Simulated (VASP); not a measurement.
From an unnamed-code input to VASP: CaCl₂ (distorted 1T (CdI2) bulk)

Unnamed-code input

```yaml
crystal:
  lattice:
    - [3.9921, 0.0393, 0.0241]
    - [-1.962, 3.5877, 0.1251]
    - [0.0339, 0.2233, 5.7841]
  atoms:
    - { symbol: Ca, position: [0.995, 0.9914, 0.0168] }
    - { symbol: Cl, position: [0.3766, 0.7061, 0.2402] }
    - { symbol: Cl, position: [0.6488, 0.3986, 0.7785] }
kpoints:
  mp_grid: { grid: [6, 6, 4] }
hamiltonian:
  xc: lda
scf:
  occupations: { method: fermi_dirac, width: 0.02 }
  n_extra_bands: 4
output:
  forces: true
  stress: true
  eigenvalues: true
```

Q: Write VASP inputs for this cell and level of theory.

A: 

INCAR

```
LELF = .TRUE.
PREC = Accurate
GGA = CA
LASPH = .TRUE.
NSW = 0
EDIFF = 1E-7
SIGMA = 0.02
LREAL = .FALSE.
NBANDS = 19
IBRION = -1
LCHARG = .TRUE.
LWAVE = .FALSE.
NELM = 120
ISIF = 2
ISMEAR = -1
ENCUT = 520
```

KPOINTS

```
KPOINTS created by Atomic Simulation Environment
0
Gamma
6 6 4
0 0 0
```

POSCAR

```
Ca Cl
 1.0000000000000000
     3.9921000000000002    0.0393000000000000    0.0241000000000000
    -1.9620000000000000    3.5876999999999999    0.1251000000000000
     0.0339000000000000    0.2233000000000000    5.7840999999999996
 Ca  Cl
   1   2
Cartesian
  2.0275822200000007  3.5997007199999995  0.2451765200000000
  0.1261994400000001  2.6017120100000000  1.4867499899999999
  1.8344124300000002  1.6293941100000000  4.5684227899999996
```

VASP ran with the recommended LDA PAW datasets (24 valence electrons in the cell). Other inputs would serve too.

|  | unnamed code | VASP |
| --- | --- | --- |
| gap between bands v and c on the k mesh | 5.09 eV | 5.09 eV |
| least direct gap on the k mesh | 5.10 eV | 5.11 eV |
| pressure | 0.5 GPa | 0.6 GPa |
| largest force | 1.14 eV/Å | 1.17 eV/Å |

Each program uses its own PAW datasets. VASP's cell holds 24 valence electrons and the unnamed code's 24. LDA means the Perdew–Zunger form with relativistic exchange in VASP and the Perdew–Wang form in the unnamed code. The unnamed code's stress includes a Pulay correction; VASP's doesn't.

Timing: the LDA single point behind this (3 atoms in its input) took 97 s of wall time on one MPI rank of Intel Xeon Platinum 8488C. Command: `mpirun -np 1 vasp_std`. The host was shared with other jobs, which can slow a run.
